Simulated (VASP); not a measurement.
OSZICAR of a VASP run on Ga₇InP₈ (ordered alloy cell):

### OSZICAR
```
       N       E                     dE             d eps       ncg     rms          rms(c)
DAV:   1     0.144586083824E+04    0.14459E+04   -0.53128E+04  1476   0.205E+03
DAV:   2     0.229385122100E+03   -0.12165E+04   -0.11772E+04  1464   0.592E+02
DAV:   3    -0.491191295094E+02   -0.27850E+03   -0.26099E+03  1656   0.207E+02
DAV:   4    -0.726661208266E+02   -0.23547E+02   -0.23066E+02  1680   0.589E+01
DAV:   5    -0.742534660334E+02   -0.15873E+01   -0.15756E+01  2096   0.159E+01    0.128E+01
DAV:   6    -0.721915598586E+02    0.20619E+01   -0.46888E+00  2028   0.155E+01    0.756E+00
DAV:   7    -0.720324772700E+02    0.15908E+00   -0.20744E+00  1776   0.424E+00    0.293E+00
DAV:   8    -0.720365675171E+02   -0.40902E-02   -0.36735E-01  1764   0.453E+00    0.744E-01
DAV:   9    -0.720355016329E+02    0.10659E-02   -0.47421E-02  1696   0.224E+00    0.339E-01
DAV:  10    -0.720369715403E+02   -0.14699E-02   -0.96957E-03  1828   0.110E+00    0.372E-01
DAV:  11    -0.720372678810E+02   -0.29634E-03   -0.15634E-03  1840   0.211E-01    0.339E-01
DAV:  12    -0.720377945413E+02   -0.52666E-03   -0.13658E-03  1706   0.419E-01    0.688E-02
DAV:  13    -0.720377023644E+02    0.92177E-04   -0.44043E-04  1648   0.418E-01    0.480E-02
DAV:  14    -0.720376994514E+02    0.29130E-05   -0.10108E-04  1972   0.605E-02    0.429E-02
DAV:  15    -0.720377006804E+02   -0.12290E-05   -0.14392E-05  1544   0.206E-02    0.412E-02
DAV:  16    -0.720376968481E+02    0.38323E-05   -0.17398E-06   972   0.336E-02    0.424E-02
DAV:  17    -0.720377012987E+02   -0.44506E-05   -0.41827E-06  1144   0.625E-02    0.348E-02
DAV:  18    -0.720377116961E+02   -0.10397E-04   -0.66852E-05  1808   0.133E-01    0.698E-02
DAV:  19    -0.720377252163E+02   -0.13520E-04   -0.19583E-05  1728   0.657E-02    0.832E-02
DAV:  20    -0.720377499416E+02   -0.24725E-04   -0.12501E-05  1896   0.760E-02    0.132E-01
DAV:  21    -0.720378503783E+02   -0.10044E-03   -0.88868E-05  2000   0.247E-01    0.227E-01
DAV:  22    -0.720378137394E+02    0.36639E-04   -0.19951E-05  1560   0.872E-02    0.203E-01
DAV:  23    -0.720377623139E+02    0.51425E-04   -0.23467E-05  1920   0.115E-01    0.159E-01
DAV:  24    -0.720376944059E+02    0.67908E-04   -0.10359E-04  2040   0.261E-01    0.900E-02
DAV:  25    -0.720376777649E+02    0.16641E-04   -0.53944E-05  2104   0.152E-01    0.382E-02
DAV:  26    -0.720376760532E+02    0.17117E-05   -0.16253E-05  1472   0.777E-02    0.108E-02
DAV:  27    -0.720376770549E+02   -0.10017E-05   -0.99161E-06  1354   0.187E-02    0.109E-02
DAV:  28    -0.720376769718E+02    0.83095E-07   -0.33387E-07   814   0.107E-02
   1 F= -.72037677E+02 E0= -.72037677E+02  d E =-.309477E-16
```

Task: Which electronic solver shows in the log?

Result: It is blocked Davidson (ALGO = Normal, or the opening steps of other solvers). The INCAR had ALGO = Normal.

Task: Can the final energy be trusted as converged?

Result: Self-consistency was reached. It stopped with EDIFF = 1E-6, NELM = 100 (PBE GGA, plane waves, VASP's PBE PAW potentials (set 64)).
